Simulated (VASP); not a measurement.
Computed with PBE GGA, VASP's PBE PAW potentials (set 64) (plane waves; VASP).

VASP input:

File POSCAR:
```
FeO
1
    4.3300000000     2.1650000000     2.1650000000
    2.1650000000     4.3300000000     2.1650000000
    2.1650000000     2.1650000000     4.3300000000
Fe O
2 2
Direct
  0.0000000000   0.0000000000   0.0000000000
  0.5000000000   0.5000000000   0.5000000000
  0.2500000000   0.2500000000   0.2500000000
  0.7500000000   0.7500000000   0.7500000000
```

**INCAR**
```
ALGO = Normal
EDIFF = 1E-6
ENCUT = 520
GGA = PE
ISIF = 2
ISMEAR = 0
ISPIN = 2
LASPH = .True.
LCHARG = .False.
LMAXMIX = 4
LORBIT = 10
LREAL = .False.
LWAVE = .False.
MAGMOM = 4.0 -4.0 2*0.0
NELM = 100
PREC = Accurate
SIGMA = 0.05
SYSTEM = FeO
```

**KPOINTS**
```
K-points
0
Gamma
 6 6 6
0 0 0
```

POTCAR, in this order: Fe O (PBE.64 set). Program: vasp_std.

What VASP printed:

**OSZICAR**
```
       N       E                     dE             d eps       ncg     rms          rms(c)
DAV:   1     0.259113787791E+03    0.25911E+03   -0.14069E+04  2304   0.188E+03
DAV:   2     0.868159056032E+01   -0.25043E+03   -0.24240E+03  2314   0.405E+02
DAV:   3    -0.330844296740E+02   -0.41766E+02   -0.40067E+02  3484   0.170E+02
DAV:   4    -0.353568556263E+02   -0.22724E+01   -0.21719E+01  3260   0.356E+01
DAV:   5    -0.354024375167E+02   -0.45582E-01   -0.45466E-01  3174   0.508E+00    0.216E+01
DAV:   6    -0.315335921914E+02    0.38688E+01   -0.79869E+01  3652   0.113E+02    0.270E+01
DAV:   7    -0.297199779210E+02    0.18136E+01   -0.13101E+01  3786   0.786E+01    0.124E+01
DAV:   8    -0.298413080159E+02   -0.12133E+00   -0.16357E+00  2506   0.107E+01    0.772E+00
DAV:   9    -0.297940950871E+02    0.47213E-01   -0.34806E-01  3960   0.101E+01    0.156E+00
DAV:  10    -0.298009586843E+02   -0.68636E-02   -0.83401E-02  3280   0.587E+00    0.405E-01
DAV:  11    -0.298008267886E+02    0.13190E-03   -0.20165E-02  3584   0.180E+00    0.146E-01
DAV:  12    -0.298009559376E+02   -0.12915E-03   -0.92887E-04  3068   0.358E-01    0.769E-02
DAV:  13    -0.298009832803E+02   -0.27343E-04   -0.13576E-04  3156   0.140E-01    0.454E-02
DAV:  14    -0.298010041496E+02   -0.20869E-04   -0.10833E-04  3582   0.927E-02    0.250E-02
DAV:  15    -0.298010107259E+02   -0.65764E-05   -0.33035E-05  3722   0.769E-02    0.196E-02
DAV:  16    -0.298010118489E+02   -0.11230E-05   -0.63838E-06  2302   0.413E-02    0.827E-03
DAV:  17    -0.298010123317E+02   -0.48277E-06   -0.22759E-06  1510   0.310E-02
   1 F= -.29801012E+02 E0= -.29798790E+02  d E =-.444447E-02  mag=    -0.0000
```

### OUTCAR
```
------------------------ aborting loop because EDIFF is reached ----------------------------------------
  FORCE on cell =-STRESS in cart. coord.  units (eV):
  Direction    XX          YY          ZZ          XY          YZ          ZX
  --------------------------------------------------------------------------------------
  Total       -1.0055518     -1.0055518     -1.0055518      0.8776835      0.8776835      0.8776835
  in kB      -39.6900209    -39.6900209    -39.6900209     34.6429477     34.6429477     34.6429477
  external PRESSURE =     -39.6900209 kB  Pullay stress =       0.0000000 kB
  volume of cell :       40.59
      direct lattice vectors                 reciprocal lattice vectors
     4.330000000  2.165000000  2.165000000     0.346420323 -0.115473441 -0.115473441
     2.165000000  4.330000000  2.165000000    -0.115473441  0.346420323 -0.115473441
     2.165000000  2.165000000  4.330000000    -0.115473441 -0.115473441  0.346420323
 POSITION                                       TOTAL-FORCE (eV/Angst)
 -----------------------------------------------------------------------------------
      0.00000      0.00000      0.00000         0.000000      0.000000      0.000000
      4.33000      4.33000      4.33000         0.000000      0.000000      0.000000
      2.16500      2.16500      2.16500         0.000000     -0.000000     -0.000000
      6.49500      6.49500      6.49500        -0.000000     -0.000000      0.000000
 -----------------------------------------------------------------------------------
    total drift:                                0.000000     -0.000000     -0.000000
  FREE ENERGIE OF THE ION-ELECTRON SYSTEM (eV)
  ---------------------------------------------------
  free  energy   TOTEN  =       -29.8010123317 eV

  energy  without entropy=      -29.7965678645  energy(sigma->0) =      -29.79879010

 total charge

# of ion       s       p       d       tot
------------------------------------------
    1        0.280   0.344   6.111   6.735
    2        0.280   0.344   6.111   6.735
    3        1.561   3.416   0.000   4.977
    4        1.561   3.416   0.000   4.977
--------------------------------------------------
tot          3.682   7.520  12.221  23.423

 magnetization (x)

# of ion       s       p       d       tot
------------------------------------------
    1        0.004   0.004   3.438   3.446
    2       -0.004  -0.004  -3.438  -3.446
    3        0.000   0.000   0.000   0.000
    4        0.000   0.000   0.000   0.000
--------------------------------------------------
tot          0.000   0.000   0.000   0.000
```
(Selected blocks of OUTCAR.)

File OUTCAR:
```
 val. band max:        6.0302421821   @ k =   0.5000   0.5000   0.5000

 cond. band min:       6.0559849173   @ k =  -0.1667   0.1667   0.0000


 Fermi energy:         6.0480163677

 spin component 1

 k-point     1 :       0.0000    0.0000    0.0000
  band No.  band energies     occupation
      1     -14.3820      1.00000
      2     -13.2501      1.00000
      3      -2.2539      1.00000
      4       0.0796      1.00000
      5       0.0796      1.00000
      6       2.4766      1.00000
      7       2.4798      1.00000
      8       2.4798      1.00000
      9       2.8177      1.00000
     10       2.8345      1.00000
     11       2.8345      1.00000
     12       3.9100      1.00000
     13       3.9101      1.00000
     14       5.9389      0.99899
     15       5.9391      0.99897
     16       6.2976      0.00000
     17       6.4620      0.00000
     18       7.9596      0.00000

 k-point     2 :       0.1667    0.0000    0.0000
  band No.  band energies     occupation
      1     -14.1505      1.00000
      2     -13.2267      1.00000
      3      -1.8221      1.00000
      4      -0.0827      1.00000
      5       0.1618      1.00000
      6       0.7361      1.00000
      7       1.7535      1.00000
      8       1.7698      1.00000
      9       2.7680      1.00000
     10       3.2216      1.00000
     11       3.2662      1.00000
     12       4.1058      1.00000
     13       4.3675      1.00000
     14       5.8293      1.00000
     15       6.1159      0.02751
     16       6.3516      0.00000
     17       7.3343      0.00000
     18       7.8817      0.00000

 k-point     3 :       0.3333   -0.0000   -0.0000
  band No.  band energies     occupation
      1     -13.6398      1.00000
      2     -13.1797      1.00000
      3      -1.0232      1.00000
      4      -0.9243      1.00000
      5      -0.4621      1.00000
      6       0.2757      1.00000
      7       0.7568      1.00000
...
```

The compound is FeO in the rock salt, AFM-II order structure. The cell was not relaxed at this level. The k-mesh is coarse (spacing up to 0.40 per Å, 2π included), so the numbers may not be converged in it.
